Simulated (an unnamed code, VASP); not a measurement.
# GaAs in two plane-wave programs

Aim: how closely do two programs agree when they are given the same cell, functional and k mesh? The cell is generated by rule, not measured, and may not be a known phase. Of the first pair: The structure shown is the start of the unnamed-code relaxation below; VASP solves that cell, so the two are compared at the walk's first step.

Program: the unnamed code. Level of theory: plane waves, with VASP 6.6.1 beside it; LDA. Results are calculated unless marked as measured.

## (1) The starting structure

It takes space group R3m (No. 160, trigonal). Conventional cell: a = 4.059 Å, b = 4.059 Å, c = 9.971 Å, α = 90.00°, β = 90.00°, γ = 120.00°. Nearest to Ga lie 4 As at 2.49 Å. Nearest to As lie 4 Ga at 2.49 Å. Farther neighbours are not listed.

## (2) the unnamed code: relaxation, LDA

The unnamed code runs on its default PAW (the set named soft_2) files.

The two programs are compared at the cell with which this relaxation starts, whose forces are those of its first step.

Input file input.yaml:

```yaml
crystal:
  lattice:
    - [4.059, 0.0, 0.0]
    - [-2.0295, 3.515197114, 0.0]
    - [0.0, 0.0, 9.9710614378]
  atoms:
    - { symbol: Ga, position: [0.0, 0.0, 0.0] }
    - { symbol: As, position: [0.0, 0.0, 0.25] }
    - { symbol: Ga, position: [0.3333333333, 0.6666666667, 0.3333333333] }
    - { symbol: As, position: [0.3333333333, 0.6666666667, 0.5833333333] }
    - { symbol: Ga, position: [0.6666666667, 0.3333333333, 0.6666666667] }
    - { symbol: As, position: [0.6666666667, 0.3333333333, 0.9166666667] }
kpoints:
  mp_grid: { grid: [6, 6, 4] }
scf:
  occupations: { method: fixed }
  max_iter: 120
hamiltonian:
  xc: lda
output: {}
relax:
  f_tol: 0.01
  max_steps: 40
  cell: { fix: [a, b, angles] }
```

The run is started by

```sh
$ dft run input.yaml --threads 4 --pin off --max-ram 16384MiB --backend cpu --events-out ev --progress --plain --runs-dir out
```

Numbers of over 12 decimals in the logs are rounded to 6 here.

The program printed:

```text
Engine: dft, aarch64-unknown-linux-gnu
Pseudopotentials: kind: paw
Pseudopotential: Ga, paw, valence charge 13, recommended cutoff 420 eV (normal), Ga.paw
Pseudopotential: As, paw, valence charge 15, recommended cutoff 420 eV (normal), As.paw
Functional definition: SPW92
  exchange = slater_x
  correlation = pw_c
Crystal: 6 atoms, lattice volume = 142.269 Å³
Basis set: ecut = 420 eV, 2793 PW (Γ)
Bands: 51, of which v1, the nominal top of the filled ones, is band 42 counted from 1 (41 counted from 0)
Symmetry: 18 space group operations
Space group: R3m (ITA 160), of the structure as read, at distance tolerance 5.2e-5 Å
k-points: 24 of 144 (time reversal used)
Non-local potential: Ga, projectors of the file, l = 0: 2, l = 1: 2, l = 2: 3, l = 3: 1
Non-local potential: As, projectors of the file, l = 0: 2, l = 1: 2, l = 2: 3, l = 3: 1
PAW form: soft (Blöchl's): semilocal exchange-correlation on the pseudo side does not see the compensation charge
PAW frozen core: Ga, regenerated for the run's functional, and the local potential with it (the file was generated under x = pbe(κ = 0.804, μ = 0.219515), c = pbe(β = 0.066725))
PAW frozen core: As, regenerated for the run's functional, and the local potential with it (the file was generated under x = pbe(κ = 0.804, μ = 0.219515), c = pbe(β = 0.066725))
PAW one-centre angular grid: Ga, 590 points (default); XC on 64 Gauss nodes
PAW one-centre angular grid: As, 590 points (default); XC on 64 Gauss nodes
Initial density: superposition of atomic densities (neutral atoms: chi_scale 0, normalization atom), corrected by the library's trained network
Initial wavefunctions: pseudopotential atomic-orbital guess
Functional: x = slater, c = lda
SCF iter   1: F=—  HF=-25443.700147 eV  |F-HF|=—  |Δ(HF+E_count)|=         —  Δρ=5.17e-3  dr2=2.61e-2  ethr=1.77e-3  ⟨swp⟩=4.8  Hψ=3694  notcnv=0  defer=151
preconditioner: auto → Resta (q_TF=auto, 2.499 Å⁻¹)  ε∞=3.5  [insulator: Δε(μ)=0.000 eV  Ē_g=14.461 eV  n_scr=36 (ndim 8)  ℏωp=22.9 eV  f_vac=0.103  ε∞_Penn≈3.5]
SCF iter   2: F=—  HF=-25443.690083 eV  |F-HF|=—  |Δ(HF+E_count)|=   1.01e-2  Δρ=2.87e-3  dr2=6.64e-3  ethr=3.11e-5  ⟨swp⟩=3.0  Hψ=2480  notcnv=0  defer=161
SCF iter   3: F=—  HF=-25443.689315 eV  |F-HF|=—  |Δ(HF+E_count)|=   7.68e-4  Δρ=5.71e-4  dr2=4.82e-4  ethr=7.91e-6  ⟨swp⟩=2.0  Hψ=1843  notcnv=0  defer=161
SCF iter   4: F=—  HF=-25443.689226 eV  |F-HF|=—  |Δ(HF+E_count)|=   8.85e-5  Δρ=2.27e-4  dr2=8.64e-5  ethr=5.74e-7  ⟨swp⟩=2.0  Hψ=2203  notcnv=0  defer=160
SCF iter   5: F=—  HF=-25443.689193 eV  |F-HF|=—  |Δ(HF+E_count)|=   3.33e-5  Δρ=9.94e-5  dr2=1.56e-5  ethr=1.03e-7  ⟨swp⟩=2.0  Hψ=1777  notcnv=0  defer=85
SCF iter   6: F=—  HF=-25443.689198 eV  |F-HF|=—  |Δ(HF+E_count)|=   4.64e-6  Δρ=1.99e-5  dr2=6.67e-7  ethr=1.86e-8  ⟨swp⟩=2.0  Hψ=1769  notcnv=0  defer=85
SCF iter   7: F=-25443.689198 eV  HF=-25443.689198 eV  |F-HF|=4.46e-8  |Δ(HF+E_count)|=   8.43e-8  Δρ=5.01e-6  dr2=2.32e-8  ethr=1.19e-10  ⟨swp⟩=4.0  Hψ=4348  notcnv=0
SCF 1 converged in 7 iterations: F = -25443.689198 eV  dr2 = 2.32e-8
  greatest PAW one-centre occupation: 0.999 electrons in one spin orbital (limit 2), on the As atom at site 5 (counted from 0), in its partial waves of l = 2
relax step   1: F+E_penalty+E_count = -25443.68919766 eV  Δ(F+E_penalty+E_count) = +0.000e0 eV  max|allowed force component| = 1.653e-2 eV/Å  Δτ_max = 0.0000 Å  P = -4.607 GPa  Ω = 142.269 Å³  fix = [a, b, alpha, beta, gamma]  reactions: a -4.435, b -4.435 GPa  (7 SCF iters, dr2 threshold 1.00e-7 eV, accepted)
[...]
relax step   2: F+E_penalty+E_count = -25443.77621562 eV  Δ(F+E_penalty+E_count) = -8.702e-2 eV  max|allowed force component| = 1.029e-1 eV/Å  Δτ_max = 0.0248 Å  P = -2.208 GPa  Ω = 136.330 Å³  energy of the carried Pulay correction = +9.996e-4 eV  fix = [a, b, alpha, beta, gamma]  reactions: a -3.364, b -3.364 GPa  (7 SCF iters, dr2 threshold 6.00e-7 eV, accepted)
[...]
relax step   3: F+E_penalty+E_count = -25443.77851928 eV  Δ(F+E_penalty+E_count) = -2.304e-3 eV  max|allowed force component| = 2.217e-2 eV/Å  Δτ_max = 0.0066 Å  P = -2.419 GPa  Ω = 136.816 Å³  energy of the carried Pulay correction = +9.162e-4 eV  fix = [a, b, alpha, beta, gamma]  reactions: a -3.582, b -3.582 GPa  (5 SCF iters, dr2 threshold 6.00e-7 eV, accepted)
[...]
relax step   4: F+E_penalty+E_count = -25443.77860229 eV  Δ(F+E_penalty+E_count) = -8.301e-5 eV  max|allowed force component| = 7.173e-4 eV/Å  Δτ_max = 0.0012 Å  P = -2.412 GPa  Ω = 136.809 Å³  energy of the carried Pulay correction = +9.174e-4 eV  fix = [a, b, alpha, beta, gamma]  reactions: a -3.613, b -3.613 GPa  (5 SCF iters, dr2 threshold 3.07e-8 eV, accepted)
[...]
relax step   5: F+E_penalty+E_count = -25443.77775658 eV  Δ(F+E_penalty+E_count) = +8.457e-4 eV  max|allowed force component| = 7.217e-4 eV/Å  Δτ_max = 0.0000 Å  P = -2.413 GPa  Ω = 136.809 Å³  fix = [a, b, alpha, beta, gamma]  reactions: a -3.613, b -3.613 GPa  stress off target by 1.29e-2 GPa on what of the cell is left free  SCF on the basis re-selected at this cell (its energy is not comparable with the rows above)  (6 SCF iters)
basis re-selected at this cell: Δ(F+E_penalty+E_count) = +8.457e-4 eV, ΔP = -0.001 GPa vs the last step (what re-selecting the basis moved, of the pressure what is left beyond the Pulay correction that the steps carried, after the strain that the cell walked since its last selection, with what the two solves' SCF thresholds leave and, on support functions, any second-order correction that the steps lacked; it is no m [...]
SCF converged after 6 iterations
Free energy (F): -25443.777757 eV
Harris-Foulkes:  -25443.777757 eV  (|F-HF|=3.64e-12)
Internal energy: -25443.777757 eV  (E = F + TS)
E sigma→0 (E₀):  -25443.777757 eV
Fermi energy:    7.829573 eV
--- Per-component energies (eV) ---
  E_band       = -980.088114
  E_kinetic    = 659.884618
  E_local      = -11820.974774  (includes V_loc(G=0)·N_el)
  E_nonlocal   = -715.750193
  E_hartree    = 5936.865527
  E_xc         = -443.284872
  E_vxc        = -414.553268  (∫ρ·V_xc dr)
  E_paw        = -11000.342393  (= ΣΔE_a)
  E_vpaw       = -562.425235  (= ΣTr[D̂ρ^β])
  E_aug_tail   = -0.000343  (compensation charges beyond the density's cutoff)
  E_ewald      = -8071.586457
  E_core_change = 11.411130  (= ΣΔE_core)
  E_smearing   = -0.000000  (= −TS)
  E_closure    = 0.000000  (closes the sum)
  Σ components = -25443.777757   (vs F -25443.777757, Δ=0.00e0)
--- Forces (eV/Å), atoms counted from 1 ---
  atom   1  Ga    -0.00000000     0.00000000     0.00072171
  atom   2  As     0.00000000    -0.00000000    -0.00072178
  atom   3  Ga    -0.00000000     0.00000000     0.00072171
  atom   4  As     0.00000000    -0.00000000    -0.00072178
  atom   5  Ga    -0.00000000     0.00000000     0.00072171
  atom   6  As     0.00000000    -0.00000000    -0.00072178
  max |Σ_I F_I| component: 2.28e-7 eV/Å
--- Stress (GPa, compression-positive) ---
       -3.613458       0.000000      -0.000000
       -0.000000      -3.613458       0.000000
       -0.000000       0.000000      -0.012895
  P = ⅓ Tr σ = -2.4133 GPa (-24.133 kbar)
--- Relaxed structure (4 steps of the walk, 4 accepted, 1 SCFs on fresh bases) ---
  F+E_penalty+E_count = -25443.77775658 eV   max|allowed force component| = 7.217e-4 eV/Å   (the final SCF, on the basis selected at the relaxed cell)
  cell:  # Å, volume = 136.8088 Å³
    - [4.059000, 0, 0]
    - [-2.029500, 3.515197, 0]
    - [0, 0, 9.588382]
  atoms:
    - { symbol: Ga, position: [0, 0, -0.00171224] }
    - { symbol: As, position: [0, 0, 0.251712] }
    - { symbol: Ga, position: [0.333333, 0.666667, 0.331621] }
    - { symbol: As, position: [0.333333, 0.666667, 0.585046] }
    - { symbol: Ga, position: [0.666667, 0.333333, 0.664954] }
    - { symbol: As, position: [0.666667, 0.333333, 0.918379] }
```

Wall time 17 s (4 threads of Arm Neoverse V1, shared host); peak memory 0.5 GiB.

In the SCF lines HF is the Harris–Foulkes energy and dr2 the Hartree energy of the density residual, in eV; the loop may stop once dr2 is under the threshold and the program's other checks hold. Hψ counts applications of the Hamiltonian.

## (3) VASP: single point, LDA, start cell, pair 1

The same cell, functional (in two slightly different forms) and mesh now go to VASP, with its own data sets.

Lines of VASP's logs that name or quote its potential files are left out.

Input file INCAR:

```
SYSTEM = GaAs
PREC = Accurate
ENCUT = 400
EDIFF = 1E-06
NELM = 120
ISMEAR = 0
SIGMA = 0.01
LREAL = .FALSE.
ALGO = Normal
GGA = CA
NBANDS = 33
LORBIT = 11
LWAVE = .FALSE.
LCHARG = .FALSE.
ISIF = 2
LASPH = .TRUE.
GGA_COMPAT = .FALSE.
EFERMI = MIDGAP
KPAR = 2
```

Input file POSCAR:

```
GaAs
1.0
    4.0590000000      0.0000000000      0.0000000000
   -2.0295000000      3.5151970000      0.0000000000
    0.0000000000      0.0000000000      9.9710610000
Ga As
3 3
Direct
    0.0000000000      0.0000000000      0.0000000000
    0.3333333807      0.6666667615      0.3333333333
    0.6666666193      0.3333332385      0.6666666667
    0.0000000000      0.0000000000      0.2499999749
    0.3333333807      0.6666667615      0.5833334086
    0.6666666193      0.3333332385      0.9166667419
```

Input file KPOINTS:

```
Automatic mesh
0
Gamma
6 6 4
0 0 0
```

Potentials, in the order of the species: Ga_d and As (LDA family, release 64).

The run is started by

```sh
$ mpirun -np 2 vasp_std
```

The program printed:

```text
[banner, memory and clock lines left out]
running    2 mpi-ranks, on    1 nodes
 distrk:  each k-point on    1 cores,    2 groups
 distr:  one band on    1 cores,    1 groups

 POSCAR found type information on POSCAR GaAs
 POSCAR found :  2 types and       6 ions
 LDA part: xc-table for (Slater(with rela. corr.)+CA(PZ))
 , standard interpolation
 POSCAR, INCAR and KPOINTS ok, starting setup
 FFT: planning ... GRIDC
 FFT: planning ... GRID_SOFT
 FFT: planning ... GRID
 WAVECAR not read
 entering main loop
       N       E                     dE             d eps       ncg     rms          rms(c)
DAV:   1     0.368936720274E+03    0.36894E+03   -0.22455E+04  1648   0.193E+03
DAV:   2     0.201628872260E+02   -0.34877E+03   -0.34078E+03  1728   0.454E+02
DAV:   3    -0.273710617865E+02   -0.47534E+02   -0.46666E+02  1870   0.139E+02
DAV:   4    -0.293305757573E+02   -0.19595E+01   -0.19532E+01  1959   0.300E+01
DAV:   5    -0.293733772967E+02   -0.42802E-01   -0.42751E-01  1974   0.414E+00    0.493E+00
DAV:   6    -0.288509026170E+02    0.52247E+00   -0.90278E-01  2174   0.110E+01    0.279E+00
DAV:   7    -0.287452914131E+02    0.10561E+00   -0.40260E-01  1940   0.295E+00    0.764E-01
DAV:   8    -0.287384083258E+02    0.68831E-02   -0.65463E-02  1912   0.287E+00    0.179E-01
DAV:   9    -0.287380576403E+02    0.35069E-03   -0.73552E-03  2197   0.121E+00    0.858E-02
DAV:  10    -0.287380658441E+02   -0.82038E-05   -0.71549E-04  1843   0.212E-01    0.396E-02
DAV:  11    -0.287380930179E+02   -0.27174E-04   -0.14166E-04  2432   0.103E-01    0.126E-02
DAV:  12    -0.287380881785E+02    0.48394E-05   -0.29660E-05  1920   0.440E-02    0.697E-03
DAV:  13    -0.287380884605E+02   -0.28201E-06   -0.97977E-07  1253   0.732E-03
   1 F= -.28738088E+02 E0= -.28738040E+02  d E =-.976535E-04
```

Hardware: 2 MPI ranks of AMD EPYC 7571, shared host.

(Part 1 of 2 ends here.)

[Lines on the potential files, build, host, timing and source positions are cut from VASP's logs without a mark.]

[Logs are printed without paths, hosts, clocks, repeated set-up lines and the standing remarks that a program may print on its own settings, such as how far it seeks lower states.]

[Hosts, paths, dates, database ids (printed as entryN), source tags and the programs' standing remarks are cut or masked in the printed files.]

[VASP runs that did not converge can be left out without a line of their own.]
